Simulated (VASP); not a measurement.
Method: LDA (Ceperley-Alder, Perdew-Zunger), VASP's LDA PAW potentials (set 64) (plane waves; VASP).

VASP ran on this input.

**KPOINTS**
```
Automatic mesh
0
Gamma
 13 13 13
```

INCAR:
```
SYSTEM = TlCl
PREC = Accurate
ENCUT = 400
EDIFF = 1E-7
NELM = 100
ALGO = Normal
LREAL = .FALSE.
LASPH = .TRUE.
ISMEAR = 0
SIGMA = 0.01
LMAXMIX = 4
LWAVE = .FALSE.
LCHARG = .FALSE.
LOPTICS = .TRUE.
NBANDS = 42
NEDOS = 1001
CSHIFT = 0.1
```

### POSCAR
```
TlCl
1
    3.6952463782     0.0000000000     0.0000000000
    0.0000000000     3.6952463782     0.0000000000
    0.0000000000     0.0000000000     3.6952463782
Tl Cl
1 1
Direct
  0.0000000000   0.0000000000   0.0000000000
  0.5000000000   0.5000000000   0.5000000000
```

POTCAR, in this order: Tl_d Cl (LDA.64 set). Program: vasp_std.

Output of the run:

OUTCAR:
```
 ion  position               nearest neighbor table
   1  0.000  0.000  0.000-   2 3.20   2 3.20   2 3.20   2 3.20   2 3.20   2 3.20   2 3.20   2 3.20
  LATTYP: Found a simple cubic cell.
 ALAT       =     3.6952463782
 Subroutine PRICEL returns:
 Original cell was already a primitive cell.
 Subroutine GETGRP returns: Found 48 space group operations
The static configuration has the point symmetry O_h .
The dynamic configuration has the point symmetry O_h .
 Subroutine INISYM returns: Found 48 space group operations
 Subroutine IBZKPT returns following result:
 Found     84 irreducible k-points:

 Following reciprocal coordinates:
            Coordinates               Weight
  0.000000  0.000000  0.000000      1.000000
  0.076923  0.000000  0.000000      6.000000
  0.153846  0.000000  0.000000      6.000000
  0.230769  0.000000  0.000000      6.000000
  0.307692  0.000000  0.000000      6.000000
  0.384615  0.000000  0.000000      6.000000
  0.461538  0.000000  0.000000      6.000000
  0.076923  0.076923  0.000000     12.000000
  0.153846  0.076923  0.000000     24.000000
  0.230769  0.076923  0.000000     24.000000
  0.307692  0.076923  0.000000     24.000000
  0.384615  0.076923  0.000000     24.000000
  0.461538  0.076923  0.000000     24.000000
  0.153846  0.153846  0.000000     12.000000
  0.230769  0.153846  0.000000     24.000000
  0.307692  0.153846  0.000000     24.000000
  0.384615  0.153846  0.000000     24.000000
  0.461538  0.153846  0.000000     24.000000
  0.230769  0.230769  0.000000     12.000000
  0.307692  0.230769  0.000000     24.000000
  0.384615  0.230769  0.000000     24.000000
  0.461538  0.230769  0.000000     24.000000
  0.307692  0.307692  0.000000     12.000000
  0.384615  0.307692  0.000000     24.000000
  0.461538  0.307692  0.000000     24.000000
...
```

File OSZICAR:
```
       N       E                     dE             d eps       ncg     rms          rms(c)
DAV:   1     0.123817642142E+03    0.12382E+03   -0.65850E+03  7176   0.341E+02
DAV:   2    -0.191220172115E+01   -0.12573E+03   -0.11765E+03  8482   0.135E+02
DAV:   3    -0.727390736961E+01   -0.53617E+01   -0.53149E+01  8614   0.249E+01
DAV:   4    -0.729997678611E+01   -0.26069E-01   -0.26064E-01  8262   0.182E+00
DAV:   5    -0.730022726174E+01   -0.25048E-03   -0.25046E-03  8580   0.174E-01    0.402E+00
DAV:   6    -0.703262471936E+01    0.26760E+00   -0.23398E-01  8426   0.162E+00    0.260E+00
DAV:   7    -0.701133470149E+01    0.21290E-01   -0.36201E-02  8778   0.541E-01    0.139E+00
DAV:   8    -0.700692130049E+01    0.44134E-02   -0.55537E-03  8326   0.243E-01    0.187E-01
DAV:   9    -0.700679189229E+01    0.12941E-03   -0.28563E-04  8484   0.481E-02    0.944E-02
DAV:  10    -0.700680291068E+01   -0.11018E-04   -0.37832E-05  8644   0.163E-02    0.115E-02
DAV:  11    -0.700680200777E+01    0.90290E-06   -0.41263E-06  9104   0.612E-03    0.150E-02
DAV:  12    -0.700680175967E+01    0.24811E-06   -0.65053E-07  8270   0.245E-03    0.336E-03
DAV:  13    -0.700680175793E+01    0.17399E-08   -0.39407E-08  4800   0.544E-04
   1 F= -.70068018E+01 E0= -.70068018E+01  d E =-.424725E-38
 imaginary and real dielectric function
```

OUTCAR:
```
------------------------ aborting loop because EDIFF is reached ----------------------------------------
  FORCE on cell =-STRESS in cart. coord.  units (eV):
  Direction    XX          YY          ZZ          XY          YZ          ZX
  --------------------------------------------------------------------------------------
  Total       -0.0183023     -0.0183023     -0.0183023      0.0000000      0.0000000     -0.0000000
  in kB       -0.5811485     -0.5811485     -0.5811485      0.0000000      0.0000000     -0.0000000
  external PRESSURE =      -0.5811485 kB  Pullay stress =       0.0000000 kB
  volume of cell :       50.46
      direct lattice vectors                 reciprocal lattice vectors
     3.695246378  0.000000000  0.000000000     0.270617950  0.000000000  0.000000000
     0.000000000  3.695246378  0.000000000     0.000000000  0.270617950  0.000000000
     0.000000000  0.000000000  3.695246378     0.000000000  0.000000000  0.270617950
  FREE ENERGIE OF THE ION-ELECTRON SYSTEM (eV)
  ---------------------------------------------------
  free  energy   TOTEN  =        -7.0068017579 eV

  energy  without entropy=       -7.0068017579  energy(sigma->0) =       -7.00680176

 plasma frequency squared (from intraband transitions) (eV^2)
  --------------------------------------------------------------------------------------
       0.000       0.000      -0.000
       0.000       0.000       0.000
      -0.000       0.000       0.000

 plasma frequency squared (from interband transitions, int dw w eps(2)(w)) (eV^2)
  --------------------------------------------------------------------------------------
     472.446       0.000      -0.000       0.000       0.000      -0.000
      -0.000      -0.000     472.446       0.000      -0.000      -0.000
       0.000       0.000      -0.000       0.000     472.446       0.000
```
(Selected blocks of OUTCAR.)

The structure comes from a computed database's TlCl entry (Pm-3m); how it stands against other phases isn't given here. It was relaxed first, which changed the volume by -11 %.
